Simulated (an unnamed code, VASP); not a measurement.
## AlN in two plane-wave programs

Wanted: the spread between two codes on one cell, functional and k mesh. The cell is generated by rule, not measured, and may not be a known phase. The structure shown is the end of the unnamed-code relaxation below.

Calculated with the unnamed code; plane waves, with VASP 6.6.1 beside it; LDA.

The structure was built from a prototype and need not be the compound's stable phase.

### 1. The structure

The structure is tetragonal, space group I-4m2 (No. 119). The conventional cell has a = 3.111 Å, b = 3.111 Å, c = 4.277 Å, α = 90.00°, β = 90.00°, γ = 90.00°. Nearest to Al lie 4 N at 1.89 Å. N has 4 Al at 1.89 Å nearest. Farther neighbours and most contacts between anions are not listed.

### 2. The unnamed code: relaxation, LDA

The unnamed code runs on its default PAW (the set named soft_2) files.

This run makes the geometry at which the two programs are then compared.

The input, input.yaml:

```yaml
crystal:
  lattice:
    - [3.111, 0.0, 0.0]
    - [0.0, 3.111, 0.0]
    - [0.0, 0.0, 4.4002671252]
  atoms:
    - { symbol: Al, position: [0.0, 0.0, 0.0] }
    - { symbol: "N", position: [0.5, 0.0, 0.25] }
    - { symbol: Al, position: [0.5, 0.5, 0.5] }
    - { symbol: "N", position: [0.0, 0.5, 0.75] }
kpoints:
  mp_grid: { grid: [8, 8, 6] }
scf:
  occupations: { method: fixed }
  max_iter: 120
hamiltonian:
  xc: lda
output: {}
relax:
  f_tol: 0.01
  max_steps: 40
  cell: { fix: [a, b, angles] }
```

Run with:

```sh
$ dft run input.yaml --threads 4 --pin off --max-ram 10240MiB --backend cpu --events-out ev --progress --plain --runs-dir out
```

Numbers of over 12 decimals in the logs are rounded to 6 here.

Output:

```text
Engine: dft, x86_64-unknown-linux-gnu
Pseudopotentials: kind: paw
Pseudopotential: Al, paw, valence charge 3, recommended cutoff 420 eV (normal), Al.paw
Pseudopotential: N, paw, valence charge 5, recommended cutoff 420 eV (normal), N.paw
Functional definition: SPW92
  exchange = slater_x
  correlation = pw_c
Crystal: 4 atoms, lattice volume = 42.587 Å³
Basis set: ecut = 420 eV, 855 PW (Γ)
Bands: 12, of which v1, the nominal top of the filled ones, is band 8 counted from 1 (7 counted from 0)
Symmetry: 16 space group operations
Space group: I-4m2 (ITA 119), of the structure as read, at distance tolerance 3.5e-5 Å
k-points: 60 of 384 (time reversal used)
Non-local potential: Al, projectors of the file, l = 0: 2, l = 1: 2, l = 2: 1
Non-local potential: N, projectors of the file, l = 0: 2, l = 1: 2, l = 2: 1
PAW form: soft (Blöchl's): semilocal exchange-correlation on the pseudo side does not see the compensation charge
PAW frozen core: Al, regenerated for the run's functional, and the local potential with it (the file was generated under x = pbe(κ = 0.804, μ = 0.219515), c = pbe(β = 0.066725))
PAW frozen core: N, regenerated for the run's functional, and the local potential with it (the file was generated under x = pbe(κ = 0.804, μ = 0.219515), c = pbe(β = 0.066725))
PAW one-centre angular grid: Al, 110 points (default); XC on 64 Gauss nodes
PAW one-centre angular grid: N, 110 points (default); XC on 64 Gauss nodes
Initial density: superposition of atomic densities (neutral atoms: chi_scale 0, normalization atom), corrected by the library's trained network
Initial wavefunctions: pseudopotential atomic-orbital guess
Functional: x = slater, c = lda
SCF iter   1: F=—  HF=-1779.594340 eV  |F-HF|=—  |Δ(HF+E_count)|=         —  Δρ=8.83e-3  dr2=3.84e-2  ethr=1.77e-3  ⟨swp⟩=4.9  Hψ=4021  notcnv=0  defer=87
preconditioner: auto → none  [insulator: Δε(μ)=3.096 eV  Ē_g=12.810 eV  n_scr=6 (ndim 8)  ℏωp=22.8 eV  f_vac=0.000  ε∞_Penn≈4.2]
SCF iter   2: F=—  HF=-1779.584875 eV  |F-HF|=—  |Δ(HF+E_count)|=   9.47e-3  Δρ=5.02e-3  dr2=6.29e-3  ethr=2.40e-4  ⟨swp⟩=2.5  Hψ=1647  notcnv=0  defer=120
SCF iter   3: F=—  HF=-1779.582888 eV  |F-HF|=—  |Δ(HF+E_count)|=   1.99e-3  Δρ=1.47e-3  dr2=3.63e-4  ethr=3.93e-5  ⟨swp⟩=2.0  Hψ=1215  notcnv=0  defer=116
SCF iter   4: F=—  HF=-1779.582722 eV  |F-HF|=—  |Δ(HF+E_count)|=   1.66e-4  Δρ=1.13e-4  dr2=2.18e-6  ethr=2.27e-6  ⟨swp⟩=2.5  Hψ=1215  notcnv=0  defer=118
SCF iter   5: F=—  HF=-1779.582721 eV  |F-HF|=—  |Δ(HF+E_count)|=   1.54e-6  Δρ=6.70e-6  dr2=1.08e-8  ethr=1.36e-8  ⟨swp⟩=2.1  Hψ=1130  notcnv=0  defer=5
SCF iter   6: F=-1779.582721 eV  HF=-1779.582721 eV  |F-HF|=9.09e-12  |Δ(HF+E_count)|=   1.14e-9  Δρ=4.14e-7  dr2=3.00e-11  ethr=6.75e-11  ⟨swp⟩=1.4  Hψ=2166  notcnv=0
SCF 1 converged in 6 iterations: F = -1779.582721 eV  dr2 = 3.00e-11
  greatest PAW one-centre occupation: 0.780 electrons in one spin orbital (limit 2), on the N atom at site 3 (counted from 0), in its partial waves of l = 0
relax step   1: F+E_penalty+E_count = -1779.58272074 eV  Δ(F+E_penalty+E_count) = +0.000e0 eV  max|allowed force component| = 2.049e-16 eV/Å  Δτ_max = 0.0000 Å  P = -7.686 GPa  Ω = 42.587 Å³  fix = [a, b, alpha, beta, gamma]  reactions: a -7.677, b -7.677 GPa  (6 SCF iters, dr2 threshold 1.00e-7 eV, accepted)
[...]
relax step   3: F+E_penalty+E_count = -1779.61530287 eV  Δ(F+E_penalty+E_count) = -7.914e-3 eV  max|allowed force component| = 1.056e-16 eV/Å  Δτ_max = 0.0000 Å  P = -2.357 GPa  Ω = 41.431 Å³  energy of the carried Pulay correction = +4.777e-3 eV  fix = [a, b, alpha, beta, gamma]  reactions: a -3.540, b -3.540 GPa  (5 SCF iters, dr2 threshold 4.00e-7 eV, accepted)
[...]
relax step   4: F+E_penalty+E_count = -1779.61151644 eV  Δ(F+E_penalty+E_count) = +3.786e-3 eV  max|allowed force component| = 1.082e-16 eV/Å  Δτ_max = 0.0000 Å  P = -2.517 GPa  Ω = 41.431 Å³  fix = [a, b, alpha, beta, gamma]  reactions: a -3.647, b -3.647 GPa  stress off target by 2.55e-1 GPa on what of the cell is left free  SCF on the basis re-selected at this cell (its energy is not comparable with the rows above)  (5 SCF iters)
[...]
relax step   5: F+E_penalty+E_count = -1779.61170605 eV  Δ(F+E_penalty+E_count) = -1.896e-4 eV  max|allowed force component| = 1.206e-16 eV/Å  Δτ_max = 0.0000 Å  P = -2.332 GPa  Ω = 41.392 Å³  energy of the carried Pulay correction = +1.593e-4 eV  fix = [a, b, alpha, beta, gamma]  reactions: a -3.499, b -3.499 GPa  (4 SCF iters, dr2 threshold 1.63e-7 eV, accepted)
[...]
relax step   6: F+E_penalty+E_count = -1779.61157118 eV  Δ(F+E_penalty+E_count) = +1.349e-4 eV  max|allowed force component| = 1.188e-16 eV/Å  Δτ_max = 0.0000 Å  P = -2.335 GPa  Ω = 41.392 Å³  fix = [a, b, alpha, beta, gamma]  reactions: a -3.499, b -3.499 GPa  stress off target by 5.96e-3 GPa on what of the cell is left free  SCF on the basis re-selected at this cell (its energy is not comparable with the rows above)  (4 SCF iters)
basis re-selected at this cell: Δ(F+E_penalty+E_count) = +1.349e-4 eV, ΔP = -0.003 GPa vs the last step (what re-selecting the basis moved, of the pressure what is left beyond the Pulay correction that the steps carried, after the strain that the cell walked since its last selection, with what the two solves' SCF thresholds leave and, on support functions, any second-order correction that the steps lacked; it is no m [...]
SCF converged after 4 iterations
Free energy (F): -1779.611571 eV
Harris-Foulkes:  -1779.611571 eV  (|F-HF|=4.55e-13)
Internal energy: -1779.611571 eV  (E = F + TS)
E sigma→0 (E₀):  -1779.611571 eV
Fermi energy:    6.823893 eV
--- Per-component energies (eV) ---
  E_band       = 27.632532
  E_kinetic    = 318.094543
  E_local      = -445.486985  (includes V_loc(G=0)·N_el)
  E_nonlocal   = 115.134724
  E_hartree    = 152.217820
  E_xc         = -201.209518
  E_vxc        = -215.183198  (∫ρ·V_xc dr)
  E_paw        = -1124.042639  (= ΣΔE_a)
  E_vpaw       = -49.362380  (= ΣTr[D̂ρ^β])
  E_aug_tail   = 0.000181  (compensation charges beyond the density's cutoff)
  E_ewald      = -594.591218
  E_core_change = 0.271521  (= ΣΔE_core)
  E_smearing   = -0.000000  (= −TS)
  E_closure    = -0.000000  (closes the sum)
  Σ components = -1779.611571   (vs F -1779.611571, Δ=0.00e0)
--- Forces (eV/Å), atoms counted from 1 ---
  atom   1  Al     0.00000000    -0.00000000    -0.00000000
  atom   2  N     -0.00000000     0.00000000    -0.00000000
  atom   3  Al     0.00000000    -0.00000000     0.00000000
  atom   4  N     -0.00000000     0.00000000     0.00000000
  max |Σ_I F_I| component: 2.32e-16 eV/Å
--- Stress (GPa, compression-positive) ---
       -3.499435       0.000000       0.000000
        0.000000      -3.499435       0.000000
        0.000000       0.000000      -0.005957
  P = ⅓ Tr σ = -2.3349 GPa (-23.349 kbar)
--- Relaxed structure (4 steps of the walk, 4 accepted, 2 SCFs on fresh bases) ---
  F+E_penalty+E_count = -1779.61157118 eV   max|allowed force component| = 1.188e-16 eV/Å   (the final SCF, on the basis selected at the relaxed cell)
  cell:  # Å, volume = 41.3923 Å³
    - [3.111, 0, 0]
    - [0, 3.111, 0]
    - [0, 0, 4.276806]
  atoms:
    - { symbol: Al, position: [0, 0, 0] }
    - { symbol: N, position: [0.5, 0, 0.25] }
    - { symbol: Al, position: [0.5, 0.5, 0.5] }
    - { symbol: N, position: [0, 0.5, 0.750000] }
```

It took 3.6 s on 4 threads of Intel Xeon Platinum 8488C (Sapphire Rapids), shared host; peak memory 0.41 GiB.

In the SCF lines HF is the Harris–Foulkes energy and dr2 the Hartree energy of the density residual, in eV; the loop may stop once dr2 is under the threshold and the program's other checks hold. Hψ counts applications of the Hamiltonian.

### 3. VASP: single point, LDA

The same cell, functional (in two slightly different forms) and mesh now go to VASP, with its own data sets.

Lines of VASP's logs that name or quote its potential files are left out.

The input, INCAR:

```
SYSTEM = AlN
PREC = Accurate
ENCUT = 600
EDIFF = 1E-06
NELM = 120
ISMEAR = 0
SIGMA = 0.01
LREAL = .FALSE.
ALGO = Normal
GGA = PW92
NBANDS = 14
LORBIT = 11
LWAVE = .FALSE.
LCHARG = .FALSE.
ISIF = 2
LASPH = .TRUE.
GGA_COMPAT = .FALSE.
EFERMI = MIDGAP
```

The input, POSCAR:

```
AlN
1.0
    3.1110000000      0.0000000000      0.0000000000
    0.0000000000      3.1110000000      0.0000000000
    0.0000000000      0.0000000000      4.2768059952
Al N
2 2
Direct
    0.0000000000      0.0000000000      0.0000000000
    0.5000000000      0.5000000000      0.5000000000
    0.5000000000      0.0000000000      0.2500000000
    0.0000000000      0.5000000000      0.7500000000
```

The input, KPOINTS:

```
Automatic mesh
0
Gamma
8 8 6
0 0 0
```

The projector-augmented-wave data sets are Al and N (LDA family, release 64).

Run with:

```sh
$ mpirun -np 1 vasp_std
```

Output:

```text
[banner, memory and clock lines left out]
running    1 mpi-ranks, on    1 nodes
 distrk:  each k-point on    1 cores,    1 groups
 distr:  one band on    1 cores,    1 groups

 POSCAR found type information on POSCAR AlN
 POSCAR found :  2 types and       4 ions
|                                                                             |
|               ----> ADVICE to this user running VASP <----                  |
|                                                                             |
|     You enforced a specific xc type in the INCAR file but a different       |
|     [... a line on the potential file left out ...]
|     I HOPE YOU KNOW WHAT YOU ARE DOING!                                     |
|                                                                             |

 LDA part: xc-table for (Slater(with rela. corr.)+PW92), standard interpolation
 POSCAR, INCAR and KPOINTS ok, starting setup
 FFT: planning ... GRIDC
 FFT: planning ... GRID_SOFT
 FFT: planning ... GRID
 WAVECAR not read
 entering main loop
       N       E                     dE             d eps       ncg     rms          rms(c)
DAV:   1     0.468000651741E+02    0.46800E+02   -0.78885E+03  1696   0.111E+03
DAV:   2    -0.339931746797E+02   -0.80793E+02   -0.73656E+02  2290   0.209E+02
DAV:   3    -0.378460156188E+02   -0.38528E+01   -0.38361E+01  2310   0.460E+01
DAV:   4    -0.378697787524E+02   -0.23763E-01   -0.23761E-01  1866   0.436E+00
DAV:   5    -0.378700208319E+02   -0.24208E-03   -0.24207E-03  2310   0.430E-01    0.123E+01
DAV:   6    -0.328665948347E+02    0.50034E+01   -0.14142E+01  1920   0.276E+01    0.439E+00
DAV:   7    -0.328221009464E+02    0.44494E-01   -0.62681E-01  1944   0.549E+00    0.278E+00
DAV:   8    -0.327651053040E+02    0.56996E-01   -0.79264E-02  1884   0.257E+00    0.363E-01
DAV:   9    -0.327614596064E+02    0.36457E-02   -0.92356E-03  2178   0.693E-01    0.222E-01
DAV:  10    -0.327616170388E+02   -0.15743E-03   -0.79483E-04  1962   0.194E-01    0.107E-01
DAV:  11    -0.327615617947E+02    0.55244E-04   -0.12794E-04  2028   0.883E-02    0.198E-02
DAV:  12    -0.327615614615E+02    0.33323E-06   -0.17982E-06  1902   0.117E-02
   1 F= -.32761561E+02 E0= -.32761561E+02  d E =0.000000E+00
```

Parts of OUTCAR (step 3):

```text
ion  position               nearest neighbor table
   1  0.000  0.000  0.000-   3 1.89   4 1.89   4 1.89   3 1.89   2 3.07   2 3.07   2 3.07   2 3.07
                             2 3.07   2 3.07   2 3.07   2 3.07
   2  0.500  0.500  0.500-   3 1.89   4 1.89   3 1.89   4 1.89   1 3.07   1 3.07   1 3.07   1 3.07
                             1 3.07   1 3.07   1 3.07   1 3.07
   3  0.500  0.000  0.250-   1 1.89   2 1.89   2 1.89   1 1.89
   4  0.000  0.500  0.750-   1 1.89   2 1.89   1 1.89   2 1.89

  LATTYP: Found a simple tetragonal cell.
 ALAT       =     3.1110000000
 C/A-ratio  =     1.3747367391

 Subroutine GETGRP returns: Found  8 space group operations
 (whereof  8 operations were pure point group operations)

The static configuration has the point symmetry D_2d.

 Found     60 irreducible k-points:

   k-points           NKPTS =     60   k-points in BZ     NKDIM =     60   number of bands    NBANDS=     14

   dimension x,y,z NGX =    28 NGY =   28 NGZ =   36
   dimension x,y,z NGXF=    56 NGYF=   56 NGZF=   72

   ENCUT  =  600.0 eV  44.10 Ry    6.64 a.u.   6.21  6.21  8.54*2*pi/ulx,y,z

   NELECT =      16.0000    total number of electrons

 k-points in reciprocal lattice and weights: Automatic mesh
   0.00000000  0.00000000  0.00000000       0.003
   0.12500000  0.00000000  0.00000000       0.010
   0.25000000  0.00000000  0.00000000       0.010
   0.37500000  0.00000000  0.00000000       0.010
   0.50000000  0.00000000  0.00000000       0.005
   0.12500000  0.12500000  0.00000000       0.010
   0.25000000  0.12500000  0.00000000       0.021
   0.37500000  0.12500000  0.00000000       0.021
   0.50000000  0.12500000  0.00000000       0.010
[...]
0.50000000  0.37500000  0.50000000       0.010
   0.50000000  0.50000000  0.50000000       0.003

 average (electrostatic) potential at core
       1 -69.8331       2 -69.8331       3 -59.8293       4 -59.8293

 E-fermi :   7.3868

 k-point     1 :       0.0000    0.0000    0.0000
  band No.  band energies     occupation
    ...
      4       3.8196      2.00000
      5       3.8196      2.00000
      6       5.7380      2.00000
      7       5.7380      2.00000
      8       5.8500      2.00000
      9       8.9236      0.00000
     10      10.0684      0.00000
     11      13.9352      0.00000
     12      18.1575      0.00000
     13      18.1910      0.00000
    ...

 k-point     2 :       0.1250    0.0000    0.0000
  band No.  band energies     occupation
    ...
      4       3.1568      2.00000
      5       3.9276      2.00000
      6       4.9894      2.00000
      7       5.6750      2.00000
      8       5.7277      2.00000
      9       9.5331      0.00000
     10      10.7296      0.00000
     11      14.4819      0.00000
     12      17.8330      0.00000
     13      18.2862      0.00000
    ...

 k-point     3 :       0.2500    0.0000    0.0000
  band No.  band energies     occupation
    ...
      4       2.0561      2.00000
      5       3.5770      2.00000
      6       4.2309      2.00000
      7       5.1532      2.00000
      8       5.6632      2.00000
      9      10.7099      0.00000
     10      11.9455      0.00000
     11      15.5134      0.00000
     12      17.1566      0.00000
     13      17.7162      0.00000
    ...

  Total       -0.8357663     -0.8357663      0.0645114      0.0000000      0.0000000      0.0000000
  in kB      -32.3501182    -32.3501182      2.4970518      0.0000000      0.0000000      0.0000000
  external PRESSURE =     -20.7343949 kB  Pullay stress =       0.0000000 kB

  energy-cutoff  :      600.00
  volume of cell :       41.39
      direct lattice vectors                 reciprocal lattice vectors
     3.111000000  0.000000000  0.000000000     0.321440051  0.000000000  0.000000000
     0.000000000  3.111000000  0.000000000     0.000000000  0.321440051  0.000000000
     0.000000000  0.000000000  4.276805995     0.000000000  0.000000000  0.233819350

 POSITION                                       TOTAL-FORCE (eV/Angst)
 -----------------------------------------------------------------------------------
      0.00000      0.00000      0.00000        -0.000000     -0.000000      0.000000
      1.55550      1.55550      2.13840        -0.000000     -0.000000      0.000000
      1.55550      0.00000      1.06920         0.000000     -0.000000      0.000000
      0.00000      1.55550      3.20760         0.000000      0.000000     -0.000000
 -----------------------------------------------------------------------------------
    total drift:                                0.000000     -0.000000      0.000000

  FREE ENERGIE OF THE ION-ELECTRON SYSTEM (eV)
  ---------------------------------------------------
  free  energy   TOTEN  =       -32.7615614615 eV

  energy  without entropy=      -32.7615614615  energy(sigma->0) =      -32.76156146

 total charge
# of ion       s       p       d       tot
------------------------------------------
    1        0.378   0.460   0.000   0.838
    2        0.378   0.460   0.000   0.838
    3        1.208   2.611   0.000   3.820
    4        1.208   2.611   0.000   3.820
--------------------------------------------------
tot          3.172   6.143   0.000   9.315

[... 3 further parts left out ...]
```

The run ends at a pressure of -2.07 GPa.

### 4. Comparison

Known differences besides the potentials themselves: fixed occupations in the unnamed code, narrow Gaussian smearing in VASP; the cutoff is 420 eV in the unnamed code and 600 eV in VASP; VASP's log shows a relativistic correction to its local exchange, the unnamed code's none; the unnamed code's pressure holds a Pulay correction, VASP's none. Total energies have different zeros and are not compared.

Compared:

```csv
quantity,unnamed code,VASP,difference
pressure (GPa),-2.33,-2.07,-0.26
gap on the k mesh (eV),3.089,3.074,+0.016
```

A gap on the mesh is an upper bound, since the band edges may lie between its points.

### 5. What came out

- difference in gap on the k mesh (single point, LDA): 0.016 eV

In words: The difference in gap on the k mesh is 0.016 eV (single point, LDA), within the 0.08 eV picked in this series as the mark of a large difference. Such differences can come from data sets, numerical settings and the points named under the comparisons, not from the functional's error against experiment.

[Lines on the potential files, build, host, timing and source positions are cut from VASP's logs without a mark.]

[Logs are printed without paths, hosts, clocks, repeated set-up lines and the standing remarks that a program may print on its own settings, such as how far it seeks lower states.]

[Hosts, paths, dates, database ids (printed as entryN), source tags and the programs' standing remarks are cut or masked in the printed files.]

[VASP runs that did not converge can be left out without a line of their own.]
